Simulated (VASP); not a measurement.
Given:

```xyz
2
Lattice="3.2130 0.0000 0.0000 0.0000 3.2130 0.0000 0.0000 0.0000 3.2130" Properties=species:S:1:pos:R:3 pbc="T T T"
Zn     1.7265     1.6565     1.6065
Au     0.0000     0.0000     0.0000
```

Level of theory: PBE GGA, VASP's PBE PAW potentials (set 64) (plane waves; VASP). Settings: 400 eV cut-off, 9×9×9 Γ-centred mesh, first-order Methfessel-Paxton smearing of 0.10 eV, potentials Zn Au.

**Question.** The ions are relaxed. Give the cell that the relaxation ends in.

**Answer.** 
```xyz
2
Lattice="3.2130 0.0000 0.0000 0.0000 3.2130 0.0000 0.0000 0.0000 3.2130" Properties=species:S:1:pos:R:3 pbc="T T T"
Zn     1.6673     1.6300     1.6065
Au     0.0592     0.0265     0.0000
```
Space group Pm-3m (221), at a tolerance of 0.03 Å.

**Question.** How much energy does the relaxation gain?

**Answer.** The energy (σ→0) changes by -10.8 meV/atom, in 4 ionic steps.

```json
[
 {"step": "1", "E(σ→0) (eV)": "-4.7147", "max force (eV/Å)": "0.338", "pressure (GPa)": "-1.95", "volume (Å³)": "33.17"},
 {"step": "2", "E(σ→0) (eV)": "-4.7242", "max force (eV/Å)": "0.250", "pressure (GPa)": "-2.22", "volume (Å³)": "33.17"},
 {"step": "3", "E(σ→0) (eV)": "-4.7363", "max force (eV/Å)": "0.013", "pressure (GPa)": "-2.59", "volume (Å³)": "33.17"},
 {"step": "4", "E(σ→0) (eV)": "-4.7363", "max force (eV/Å)": "0.008", "pressure (GPa)": "-2.60", "volume (Å³)": "33.17"}
]
```

The compound is AuZn in the CsCl type structure. In the starting cell atoms are displaced from their ideal sites. This run relaxes the ions in a fixed cell. Symmetry was kept, so distortions that lower it aren't found. The electron count is odd and the run is not spin-polarised, which forces a metal.
